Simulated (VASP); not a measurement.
Method: PBE GGA, VASP's PBE PAW potentials (set 64) (plane waves; VASP 6.6.1).

VASP input:

File KPOINTS:
```
Automatic
0
G
 8 8 8
0 0 0
```

### INCAR
```
! general
SYSTEM =AlCo
PREC   =Accurate
ENCUT  =300   ! plane-wave cut-off (eV)
LREAL  =.False.   ! projection in real space or not
LASPH  =.True.   ! aspherical one-centre terms

! electronic loop
EDIFF  =1E-6
NELM   =100
ALGO   =Normal   ! blocked Davidson
LMAXMIX=4   ! l cut-off of mixed one-centre charges

! smearing
ISMEAR =1
SIGMA  =0.272   ! width (eV)

! functional
GGA    =PE   ! PBE

! spin
ISPIN  =2   ! spin-polarised

! ions
ISIF   =2   ! forces and stress, cell fixed

! output
LWAVE  =.False.
LCHARG =.False.
LORBIT =11   ! lm-projected
```

### POSCAR
```
AlCo
5.63880
  0.5000000000   0.0000000000   0.0000000000
  0.0000000000   0.5000000000   0.0000000000
  0.0000000000   0.0000000000   0.5000000000
Al Co
1 1
direct
  0.0045020000  -0.0004610000  -0.0038080000
  0.4954980000   0.5004610000   0.5038080000
```

POTCAR, in this order: Al Co (PBE.64 set). Program: vasp_std. The INCAR's line for the spin-polarised start is left out here.

What VASP printed:

File OUTCAR:
```
 ion  position               nearest neighbor table
   1  0.005  1.000  0.996-   2 2.41   2 2.42   2 2.44   2 2.44   2 2.44   2 2.45   2 2.47   2 2.47
  LATTYP: Found a simple cubic cell.
 ALAT       =     2.8194000000
 Subroutine PRICEL returns:
 Original cell was already a primitive cell.
 Subroutine GETGRP returns: Found  1 space group operations
The static configuration has the point symmetry C_1 .
The dynamic configuration has the point symmetry C_1 .
The overall configuration has the point symmetry C_1 .
 Subroutine INISYM returns: Found  1 space group operations
 Subroutine IBZKPT returns following result:
 Found    260 irreducible k-points:

 Following reciprocal coordinates:
            Coordinates               Weight
  0.000000  0.000000  0.000000      1.000000
  0.125000  0.000000  0.000000      2.000000
  0.000000  0.125000  0.000000      2.000000
  0.000000  0.000000  0.125000      2.000000
  0.250000  0.000000  0.000000      2.000000
  0.000000  0.250000  0.000000      2.000000
  0.000000  0.000000  0.250000      2.000000
  0.375000  0.000000  0.000000      2.000000
  0.000000  0.375000  0.000000      2.000000
...
```

**OSZICAR**
```
       N       E                     dE             d eps       ncg     rms          rms(c)
DAV:   1     0.252682782379E+02    0.25268E+02   -0.36105E+03 13152   0.657E+02
DAV:   2    -0.111391296952E+02   -0.36407E+02   -0.33543E+02 13016   0.142E+02
DAV:   3    -0.119420295167E+02   -0.80290E+00   -0.79691E+00 15068   0.244E+01
DAV:   4    -0.119523165496E+02   -0.10287E-01   -0.10285E-01 14048   0.270E+00
DAV:   5    -0.119526085509E+02   -0.29200E-03   -0.29200E-03 15016   0.467E-01    0.180E+01
DAV:   6    -0.158490709045E+02   -0.38965E+01   -0.47137E+01 14116   0.986E+01    0.177E+01
DAV:   7    -0.119172336473E+02    0.39318E+01   -0.26816E+01 14128   0.640E+01    0.348E+00
DAV:   8    -0.119713654607E+02   -0.54132E-01   -0.38984E-01 15132   0.527E+00    0.166E+00
DAV:   9    -0.119622253975E+02    0.91401E-02   -0.42164E-02 15808   0.207E+00    0.115E+00
DAV:  10    -0.119606854079E+02    0.15400E-02   -0.45132E-03 14588   0.554E-01    0.356E-01
DAV:  11    -0.119611008470E+02   -0.41544E-03   -0.72507E-04 14580   0.269E-01    0.151E-01
DAV:  12    -0.119612169111E+02   -0.11606E-03   -0.21687E-04 17372   0.130E-01    0.105E-01
DAV:  13    -0.119613390081E+02   -0.12210E-03   -0.55571E-04 15616   0.213E-01    0.556E-02
DAV:  14    -0.119614119395E+02   -0.72931E-04   -0.24455E-04 15728   0.139E-01    0.332E-02
DAV:  15    -0.119614488120E+02   -0.36872E-04   -0.15126E-04 15300   0.108E-01    0.247E-02
DAV:  16    -0.119614666713E+02   -0.17859E-04   -0.48598E-04 15128   0.199E-01    0.189E-02
DAV:  17    -0.119614876066E+02   -0.20935E-04   -0.31778E-05 17796   0.514E-02    0.772E-03
DAV:  18    -0.119614914387E+02   -0.38321E-05   -0.55064E-06  8072   0.232E-02    0.334E-03
DAV:  19    -0.119614918359E+02   -0.39728E-06   -0.51724E-06  7288   0.195E-02
   1 F= -.11961492E+02 E0= -.11960719E+02  d E =-.231811E-02  mag=     0.0010
```

File OUTCAR:
```
------------------------ aborting loop because EDIFF is reached ----------------------------------------
  FORCE on cell =-STRESS in cart. coord.  units (eV):
  Direction    XX          YY          ZZ          XY          YZ          ZX
  --------------------------------------------------------------------------------------
  Total        0.9364638      0.9433495      0.9384378     -0.0017324      0.0014645     -0.0142868
  in kB       66.9470541     67.4393121     67.0881759     -0.1238466      0.1046961     -1.0213530
  external PRESSURE =      67.1581807 kB  Pullay stress =       0.0000000 kB
  volume of cell :       22.41
      direct lattice vectors                 reciprocal lattice vectors
     2.819400000  0.000000000  0.000000000     0.354685394  0.000000000  0.000000000
     0.000000000  2.819400000  0.000000000     0.000000000  0.354685394  0.000000000
     0.000000000  0.000000000  2.819400000     0.000000000  0.000000000  0.354685394
 POSITION                                       TOTAL-FORCE (eV/Angst)
 -----------------------------------------------------------------------------------
      0.01269      2.81810      2.80866        -0.209200      0.021462      0.177062
      1.39701      1.41100      1.42044         0.209200     -0.021462     -0.177062
 -----------------------------------------------------------------------------------
    total drift:                               -0.000556      0.000064      0.000457
  FREE ENERGIE OF THE ION-ELECTRON SYSTEM (eV)
  ---------------------------------------------------
  free  energy   TOTEN  =       -11.9614918359 eV

  energy  without entropy=      -11.9591737304  energy(sigma->0) =      -11.96071913

 total charge

# of ion       s       p       d       tot
------------------------------------------
    1        0.399   0.450   0.000   0.849
    2        0.447   0.536   7.515   8.498
--------------------------------------------------
tot          0.847   0.986   7.515   9.347

 magnetization (x)

# of ion       s       p       d       tot
------------------------------------------
    1        0.000   0.000   0.000   0.000
    2       -0.000   0.000  -0.000  -0.000
--------------------------------------------------
tot          0.000   0.000  -0.000  -0.000
```
(Selected blocks of OUTCAR.)

### OUTCAR
```
 val. band max:       10.9724638575   @ k =   0.5000   0.0000   0.3750

 cond. band min:      11.0651109927   @ k =  -0.1250   0.5000   0.3750


 Fermi energy:        11.0239561128

 spin component 1

 k-point     1 :       0.0000    0.0000    0.0000
  band No.  band energies     occupation
      1      -0.2796      1.00000
      2       7.9152      1.00000
      3       7.9160      1.00000
      4      10.1435      1.00002
      5      10.1452      1.00002
      6      10.1455      1.00002
      7      17.1478      0.00000
      8      17.1500      0.00000
      9      17.1520      0.00000
     10      19.9176      0.00000
     11      19.9183      0.00000
     12      26.8009      0.00000

 k-point     2 :       0.1250    0.0000    0.0000
  band No.  band energies     occupation
      1       0.0228      1.00000
      2       7.8746      1.00000
      3       7.9992      1.00000
      4       9.9871      1.00000
      5       9.9878      1.00000
      6      10.1615      1.00003
      7      15.0360     -0.00000
      8      17.5653      0.00000
      9      17.5662      0.00000
     10      19.8694      0.00000
     11      21.8120      0.00000
     12      27.7802      0.00000

 k-point     3 :       0.0000    0.1250    0.0000
  band No.  band energies     occupation
      1       0.0228      1.00000
      2       7.8741      1.00000
      3       7.9998      1.00000
      4       9.9862      1.00000
      5       9.9880      1.00000
      6      10.1622      1.00004
      7      15.0354     -0.00000
      8      17.5634      0.00000
      9      17.5692      0.00000
     10      19.8700      0.00000
     11      21.8100      0.00000
     12      27.7806      0.00000

 k-point     4 :       0.0000    0.0000    0.1250
  band No.  band energies     occupation
      1       0.0228      1.00000
      2       7.8745      1.00000
      3       7.9994      1.00000
      4       9.9869      1.00000
...
```

At this cut-off the stress carries a Pulay error, which pulls relaxed volumes low. The run has a spin-polarised start. AlCo is a metal: the printed band edges are only the mesh's levels nearest the Fermi energy, not a band gap.

The structure comes from a computed database's AlCo entry; how it stands against other phases isn't given here. The cell was not relaxed at this level, atoms are displaced from their ideal sites. The run is one of a series of settings (here ISPIN = 2 with a spin-polarised start, where the base run has no spin polarisation), some of them coarse on purpose.
